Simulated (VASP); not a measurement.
# Hf5TiN6 in VASP: single point with PBE

Aim: the single point of Hf5TiN6 with PBE.

All numbers are computed with VASP 6.6.1; they aren't measurements. Logs are shortened: lines on timing, memory, paths and dates and some standing lists are left out, and cuts for length are marked.

## (1) The cell of the first run

The typed cell holds 12 atoms: a = 3.129 Å, b = 3.129 Å, c = 16.207 Å, α = 90.01°, β = 89.98°, γ = 120.00°.

## (2) Single point, PBE

File INCAR:

```
SYSTEM = Hf5TiN6
PREC     = Accurate       ! precision mode
ENCUT    = 520            ! plane-wave cutoff, eV
EDIFF    = 1E-6           ! SCF threshold, eV
ISMEAR   = 0              ! smearing method
SIGMA    = 0.2            ! smearing width, eV
LREAL    = .FALSE.        ! projectors in reciprocal space
LASPH    = .TRUE.         ! aspherical terms in the spheres
NELM     = 80             ! most SCF steps
ALGO     = Fast           ! electronic algorithm
ISIF     = 2              ! what is computed and relaxed
LWAVE    = .FALSE.        ! write WAVECAR
LCHARG   = .FALSE.        ! write CHGCAR
GGA      = PE             ! functional
NBANDS   = 58             ! bands
```

File KPOINTS:

```
regular mesh
0
G
  12 12 2
  0 0 0
```

File POSCAR:

```
Hf5TiN6
1.0
    3.1286739119     -0.0000023145      0.0005570501
   -1.5643401114      2.7095416321     -0.0003844634
    0.0029309814     -0.0006232165     16.2066869330
Hf Ti N
5 1 6
Direct
    0.3335569549      0.6666028033      0.1614806389
    0.3333190697      0.6666404044      0.5000000923
    0.3331195586      0.6667524897      0.8385208092
    0.0001396736     -0.0000248726      0.3307998716
   -0.0001210923      0.0000634201      0.6691985978
   -0.0000123913     -0.0000345761     -0.0000004027
    0.6664952109      0.3334036684      0.9214758615
    0.6668544856      0.3332724291      0.2467929491
    0.6665979187      0.3333462504      0.5843840298
    0.6668365549      0.3332809418      0.0785254529
    0.6667283254      0.3332989529      0.4156155988
    0.6664857311      0.3333980888      0.7532065007
```

Potentials or basis: VASP PAW PBE potentials, release 64 (Hf_pv, Ti_sv, N).

The run is started by

```bash
$ cat potpaw_PBE.64/Hf_pv/POTCAR potpaw_PBE.64/Ti_sv/POTCAR potpaw_PBE.64/N/POTCAR > POTCAR
$ mpirun -np 1 vasp_std > vasp.out
```

OUTCAR:

```text
SYSTEM = Hf5TiN6
   PREC = Accurate
   ENCUT = 520
   EDIFF = 1E-6
   ISMEAR = 0
   LREAL = .FALSE.
   LASPH = .TRUE.
   NELM = 80
   ISIF = 2
   GGA = PE

 ion  position               nearest neighbor table
   1  0.334  0.667  0.161-  10 2.25  10 2.25  10 2.25   8 2.27   8 2.27   8 2.28   6 3.18   6 3.18
                             6 3.18   4 3.28   4 3.29   4 3.29
   2  0.333  0.667  0.500-  11 2.27   9 2.27   9 2.27  11 2.27  11 2.27   9 2.27   5 3.28   4 3.28
                             4 3.28   5 3.28   5 3.28   4 3.28
   3  0.333  0.667  0.839-   7 2.25   7 2.25   7 2.25  12 2.27  12 2.27  12 2.28   6 3.18   6 3.18
                             6 3.18   5 3.29   5 3.29   5 3.29
   4  0.000  1.000  0.331-   8 2.26   8 2.26   8 2.26  11 2.27  11 2.27  11 2.27   2 3.28   2 3.28
                             2 3.28   1 3.28   1 3.29   1 3.29
   5  1.000  0.000  0.669-  12 2.26  12 2.26  12 2.26   9 2.27   9 2.27   9 2.27   2 3.28   2 3.28
                             2 3.28   3 3.29   3 3.29   3 3.29
   6  1.000  1.000  1.000-  10 2.21   7 2.21   7 2.21  10 2.21  10 2.21   7 2.21   3 3.18   1 3.18
                             1 3.18   3 3.18   3 3.18   1 3.18
   7  0.666  0.333  0.921-   6 2.21   6 2.21   6 2.21   3 2.25   3 2.25   3 2.25
   8  0.667  0.333  0.247-   4 2.26   4 2.26   4 2.26   1 2.27   1 2.27   1 2.28
   9  0.667  0.333  0.584-   2 2.27   2 2.27   2 2.27   5 2.27   5 2.27   5 2.27
  10  0.667  0.333  0.079-   6 2.21   6 2.21   6 2.21   1 2.25   1 2.25   1 2.25
  11  0.667  0.333  0.416-   2 2.27   2 2.27   2 2.27   4 2.27   4 2.27   4 2.27
  12  0.666  0.333  0.753-   5 2.26   5 2.26   5 2.26   3 2.27   3 2.27   3 2.28

  LATTYP: Found a triclinic cell.
 ALAT       =     3.1286739615
 B/A-ratio  =     1.0000072955
 C/A-ratio  =     5.1800498900
 COS(alpha) =     0.0001122842
 COS(beta)  =     0.0003588969
 COS(gamma) =     0.4999946970

  Lattice vectors:

 A1 = (   3.1286739119,  -0.0000023145,   0.0005570501)
 A2 = (   1.5643338005,   2.7095393176,   0.0001725867)
 A3 = (   0.0029309814,  -0.0006232165,  16.2066869330)

Analysis of symmetry for initial positions (statically):
=====================================================================
 Subroutine PRICEL returns:
 Original cell was already a primitive cell.

 Routine SETGRP: Setting up the symmetry group for a
 triclinic supercell.

 Subroutine GETGRP returns: Found  1 space group operations
 (whereof  1 operations were pure point group operations)
 out of a pool of  2 trial point group operations.

The static configuration has the point symmetry C_1 .

Analysis of symmetry for dynamics (positions and initial velocities):
=====================================================================
 Subroutine PRICEL returns:
 Original cell was already a primitive cell.

 Routine SETGRP: Setting up the symmetry group for a
 triclinic supercell.

 Subroutine GETGRP returns: Found  1 space group operations
 (whereof  1 operations were pure point group operations)
 out of a pool of  2 trial point group operations.

The dynamic configuration has the point symmetry C_1 .

 Subroutine INISYM returns: Found  1 space group operations
 (whereof  1 operations are pure point group operations),
 and found     1 'primitive' translations

----------------------------------------------------------------------------------------

                                     Primitive cell

  volume of cell :     137.3884

  direct lattice vectors                    reciprocal lattice vectors
     3.128673912 -0.000002315  0.000557050     0.319624379  0.184533506 -0.000050708
    -1.564340111  2.709541632 -0.000384463     0.000000270  0.369066272  0.000014192
     0.002930981 -0.000623216 16.206686933    -0.000010986  0.000002412  0.061702928

  length of vectors
     3.128673961  3.128701965 16.206687210     0.369069588  0.369066272  0.061702929

  position of ions in fractional coordinates (direct lattice)
     0.333556955  0.666602803  0.161480639
     0.333319070  0.666640404  0.500000092
     0.333119559  0.666752490  0.838520809
     0.000139674  0.999975127  0.330799872
     0.999878908  0.000063420  0.669198598
     0.999987609  0.999965424  0.999999597
[... 52 lines left out ...]
|     Your reciprocal lattice and k-lattice belong to different lattice       |
|     classes:                                                                |
|                                                                             |
|        The reciprocal lattice is base-centered monoclinic,                  |
|        whereas your k-lattice is triclinic.                                 |
|                                                                             |
|     Results are often still useful ...                                      |
|                                                                             |
 -----------------------------------------------------------------------------

 Subroutine IBZKPT returns following result:
 ===========================================

 Found    148 irreducible k-points:

 Following reciprocal coordinates:
            Coordinates               Weight
  0.000000  0.000000  0.000000      1.000000
  0.083333 -0.000000  0.000000      2.000000
 -0.083333  0.083333  0.000000      2.000000
  0.166667 -0.000000 -0.000000      2.000000
 -0.166667  0.166667 -0.000000      2.000000
  0.250000 -0.000000  0.000000      2.000000
[... 16 lines left out ...]
  0.416667  0.083333  0.000000      2.000000
 -0.416667  0.500000 -0.000000      2.000000
 [... further k-points ...]
   k-points           NKPTS =    148   k-points in BZ     NKDIM =    148   number of bands    NBANDS=     58
   number of dos      NEDOS =    301   number of ions     NIONS =     12
   total plane-waves  NPLWV =  72576
   dimension x,y,z NGX =    24 NGY =   24 NGZ =  126
   dimension x,y,z NGXF=    48 NGYF=   48 NGZF=  252
   ions per type =               5   1   6
   NGX,Y,Z   is equivalent  to a cutoff of  12.75, 12.75, 12.92 a.u.
   NGXF,Y,Z  is equivalent  to a cutoff of  25.51, 25.51, 25.85 a.u.
 SYSTEM =  Hf5TiN6
   PREC   = accura    normal or accurate (medium, high low for compatibility)
   ISTART =      0    job   : 0-new  1-cont  2-samecut
   ICHARG =      2    charge: 1-file 2-atom 10-const
   ISPIN  =      1    spin polarized calculation?
   LNONCOLLINEAR =      F non collinear calculations
   LSORBIT =      F    spin-orbit coupling
   LASPH  =      T    aspherical Exc in radial PAW
   ENCUT  =  520.0 eV  38.22 Ry    6.18 a.u.   5.82  5.82 30.13*2*pi/ulx,y,z
   NELM   =     80;   NELMIN=  2; NELMDL= -5     # of ELM steps
   EDIFF  = 0.1E-05   stopping-criterion for ELM
   LREAL  =      F    real-space projection
   EDIFFG = 0.1E-04   stopping-criterion for IOM
   NSW    =      0    number of steps for IOM
   IBRION =     -1    ionic relax: 0-MD 1-quasi-New 2-CG
   NFREE  =      0    steps in history (QN), initial steepest desc. (CG)
   ISIF   =      2    stress and relaxation
   ISYM   =      2    0-nonsym 1-usesym 2-fastsym
   POTIM  = 0.5000    time-step for ionic-motion
   TEBEG  =    0.0;   TEEND  =   0.0 temperature during run
   PSTRESS=    0.0 pullay stress
   NELECT =      92.0000    total number of electrons
   NUPDOWN=      -1.0000    fix difference up-down
   EMIN   =  10.00;   EMAX   =-10.00  energy-range for DOS
   EFERMI =   0.00;   METHOD = LEGACY
   ISMEAR =     0;   SIGMA  =   0.20  broadening in eV -4-tet -1-fermi 0-gaus
   EFERMI_NEDOS =   21; number of points for ismear=-14 and -15
   IALGO  =     68    algorithm
   IMIX   =      4    mixing-type and parameters
     AMIX     =   0.40;   BMIX     =  1.00
     AMIX_MAG =   1.60;   BMIX_MAG =  1.00
  volume/ion in A,a.u.               =      11.45        77.26
  Fermi-wavevector in a.u.,A,eV,Ry     =   1.432256  2.706572 27.910418  2.051358
  Thomas-Fermi vector in A             =   2.551904
   LORBIT       =      0    0 simple, 1 ext, 2 COOP (PROOUT), +10 PAW based schemes
   GGA     = PE    functional components
   LHFCALC =     F    Hartree Fock is set to
   AEXX    =    0.0000 exact exchange contribution
   IVDW    =     0    specifies the selected vdW correction
   LEPSILON=     F    determine dielectric tensor
   LRPA    =     F    only Hartree local field effects (RPA)
 non-spin polarized calculation
 RMM-DIIS sequential band-by-band and
 Gauss-broadening in eV      SIGMA  =   0.20
  energy-cutoff  :      520.00
  volume of cell :      137.39
 maximum number of plane-waves:      3730
   NGX = 11   NGY = 11   NGZ = 61

 number of electron      91.9999992 magnetization

 Free energy of the ion-electron system (eV)
  ---------------------------------------------------
  ext. energy  EPLUGINS =         0.00000000
  ---------------------------------------------------
  free energy    TOTEN  =      -127.72756642 eV

  energy without entropy =     -127.66498400  energy(sigma->0) =     -127.69627521

 E-fermi :   8.0848     XC(G=0): -12.6597

 val. band max:        8.0765573843   @ k =  -0.3333   0.5000   0.5000
 cond. band min:       8.0858422257   @ k =   0.3333   0.3333   0.0000
 fundamental gap:      0.0092848414
 Fermi energy:         8.0848242297

 k-point     1 :       0.0000    0.0000    0.0000
  band No.  band energies     occupation
      1     -49.6809      2.00000
      2     -26.0458      2.00000
      3     -25.7579      2.00000
      4     -25.7579      2.00000
      5     -23.4703      2.00000
      6     -23.3328      2.00000
[... 1453 lines left out ...]
     57      12.5697      0.00000
     58      13.1773      0.00000

 [... further k-points ...]
[... 5 lines left out ...]
  --------------------------------------------------------------------------------------
  -------------------------------------------------------------------------------------
  Total       -1.6333374     -1.6375591     -1.5842872      0.0001596      0.0060696     -0.0291750
  in kB      -19.0474267    -19.0966586    -18.4754205      0.0018610      0.0707819     -0.3402289
  external PRESSURE =     -18.8731686 kB  Pullay stress =       0.0000000 kB

 VOLUME and BASIS-vectors are now :
 -----------------------------------------------------------------------------
  energy-cutoff  :      520.00
  volume of cell :      137.39
      direct lattice vectors                 reciprocal lattice vectors
     3.128673912 -0.000002315  0.000557050     0.319624379  0.184533506 -0.000050708
    -1.564340111  2.709541632 -0.000384463     0.000000270  0.369066272  0.000014192
     0.002930981 -0.000623216 16.206686933    -0.000010986  0.000002412  0.061702928

 POSITION                                       TOTAL-FORCE (eV/Angst)
 -----------------------------------------------------------------------------------
      0.00127      1.80609      2.61700        -0.001129      0.000113      0.008601
      0.00146      1.80598      8.10327         0.000097      0.000457     -0.000074
      0.00165      1.80607     13.58957         0.001068     -0.000397     -0.008874
     -1.56289      2.70927      5.36079         0.000016     -0.000714     -0.000734
      3.13016     -0.00025     10.84605         0.000165     -0.000689      0.001014
      1.56728      2.70882     16.20685        -0.000207      0.000936      0.000165
      1.56639      0.90280     14.93431         0.000689     -0.000702     -0.117252
      1.56574      0.90286      3.99994        -0.000555      0.000523     -0.000240
      1.56581      0.90285      9.47117        -0.000054      0.000164      0.000128
      1.56518      0.90299      1.27288        -0.000290     -0.000257      0.116950
      1.56580      0.90283      6.73600        -0.000123      0.000271     -0.000146
      1.56588      0.90289     12.20723         0.000323      0.000294      0.000461
 -----------------------------------------------------------------------------------
    total drift:                                0.000020      0.000002     -0.000064

  FREE ENERGIE OF THE ION-ELECTRON SYSTEM (eV)
  ---------------------------------------------------
  free  energy   TOTEN  =      -127.7275664189 eV

  energy  without entropy=     -127.6649840048  energy(sigma->0) =     -127.69627521
```

Wall time 78 min (1 thread of Oxide Virtual Turin-like, shared host); peak memory 0.91 GiB.

Results:

```yaml
Free_energy: -127.7276 eV
Pressure: -1.9 GPa
Largest_force: 0.117 eV/Å
Band_gap_on_the_k_mesh: zero (bands 46 and 47 overlap by 0.98 eV)
```

Forces on the atoms (eV/Å):
```
Hf  -0.001  0.000  0.009
Hf   0.000  0.000  0.000
Hf   0.001  0.000 -0.009
Hf   0.000 -0.001 -0.001
Hf   0.000 -0.001  0.001
Ti   0.000  0.001  0.000
N    0.001 -0.001 -0.117
N   -0.001  0.001  0.000
N    0.000  0.000  0.000
N    0.000  0.000  0.117
N    0.000  0.000  0.000
N    0.000  0.000  0.000
```

Caveat: spin-orbit coupling is left out, which moves the levels of the heavy elements.
